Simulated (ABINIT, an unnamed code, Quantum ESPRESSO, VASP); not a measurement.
**CaCu2P2 (I4/mmm, 5 atoms in the cell) computed with different codes at matched settings**

Self-consistent single point.

```xyz
5
Lattice="-2.0032 2.0032 4.8365 2.0032 -2.0032 4.8365 2.0032 2.0032 -4.8365" Properties=species:S:1:pos:R:3 pbc="T T T"
Ca     0.0000     0.0000     0.0000
Cu     0.0000     2.0032     2.4182
Cu     2.0032     0.0000     2.4182
P      0.0000     0.0000     5.9855
P      0.0000     0.0000     3.6875
```

All programs got the same cell, k-point mesh and kind of occupations (in the unnamed code's words: kpoints.mp_grid.grid = 9 9 9; scf.occupations.method = gaussian; scf.occupations.width = 0.1 eV); potentials, basis and cutoffs are each program's usual ones.

| code | model | pressure (GPa) | largest force (eV/Å) | cutoff |
|---|---|---|---|---|
| unnamed code | LDA (PW92), PAW files made with PBE | -5.93 | 0.264 | default |
| Quantum ESPRESSO | LDA (PZ), PSlibrary PAW (LDA) pseudopotentials | -6.02 | 0.260 | 55 Ry |
| ABINIT | LDA (PW92), PAW (JTH v2.0 LDA PAW) | -6.08 | 0.260 | 30 Ha |
| VASP | LDA (PZ), VASP's LDA PAW potentials (set 64) | -6.57 | 0.209 | 300 eV |

No clean gap comes from the unnamed code, Quantum ESPRESSO, ABINIT and VASP: levels at the Fermi energy touch, overlap or are partly filled at this smearing.

The spread over the programs that give each value: pressure within 0.64 GPa; largest force within 0.055 eV/Å.

The starting cell comes from a database of computed structures (which also holds hypothetical and non-ambient phases and stackings), without a prior relaxation at this level. On the unnamed code's run: Spin polarisation is off. In the base run, with a pressure of about -6 GPa the cell is away from its equilibrium volume at this level. The run gives no clean gap (levels at the Fermi energy touch, overlap or are partly filled at this smearing), which alone does not show that the compound is a metal.

Q: Why do the programs differ, and what cannot be compared?

A: Differences of this kind can come from the potentials, where these differ, and from what each basis and cutoff leave unconverged. The valence holds different numbers of electrons (unnamed code 58, Quantum ESPRESSO 42, ABINIT 58, VASP 42). The zero of total energies and Fermi levels follows the potentials and each program's conventions, so they are not compared here. The unnamed code's pressure is given at a fixed set of plane waves, as the other plane-wave codes print theirs; with its correction for the finite basis it is -5.89 GPa. The same LDA comes in different parametrisations, which differ slightly.

VASP's run is marked for a possible Pulay error in its stress at this cutoff; no cutoff test was made.

Left out of this page: GPAW, Elk, FLEUR and SIESTA (not drawn, or without a comparable value).

Keys are those of the unnamed code.
